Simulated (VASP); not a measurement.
```
CELL_PARAMETERS angstrom
      0.00000     1.75540     1.79800
      1.79514     0.00000     1.79800
      1.79514     1.75540     0.00000
ATOMIC_POSITIONS crystal
  Ni 0.00000 0.00000 0.00000
```
Starting moments (μB, in the order of the record's atoms Ni): 0.8.

The base run (VASP): PBE GGA, plane waves, VASP's PBE PAW potentials (set 64). Run with 400 eV cut-off, 16×16×16 Γ-centred mesh, first-order Methfessel-Paxton smearing of 0.10 eV, potentials Ni.

The base run took about 20 core-seconds. The timings are rough (shared machines, no repeats); factors under 2 mean little.

Pressures at a finite cut-off, here 400 eV, hold a Pulay part, which wasn't tested here.

| setting | cost over the base run | electronic steps | pressure (GPa) |
|---|---|---|---|
| GGA = RE | within a factor of 2 | 12 | -4.12 |
| GGA = RP | within a factor of 2 | 12 | -2.63 |
| base run | reference | 12 | -8.02 |
| GGA = 91 | within a factor of 2 | 12 | -7.80 |
| IVDW = 12 | within a factor of 2 | 12 | -14.17 |
| IVDW = 11 | within a factor of 2 | 12 | -14.10 |
| GGA removed, LMIXTAU = .TRUE., METAGGA = TPSS | … | … | … |

### Question
Complete the blanks.

### Answer

- GGA removed, LMIXTAU = .TRUE., METAGGA = TPSS, cost over the base run: about 5 times
- GGA removed, LMIXTAU = .TRUE., METAGGA = TPSS, electronic steps: 14
- GGA removed, LMIXTAU = .TRUE., METAGGA = TPSS, pressure (GPa): -15.12

Left out are runs that failed, have no time on record or changed the cell.

The compound is Ni in the fcc structure. The cell was not relaxed at this level, it is distorted from the ideal structure.
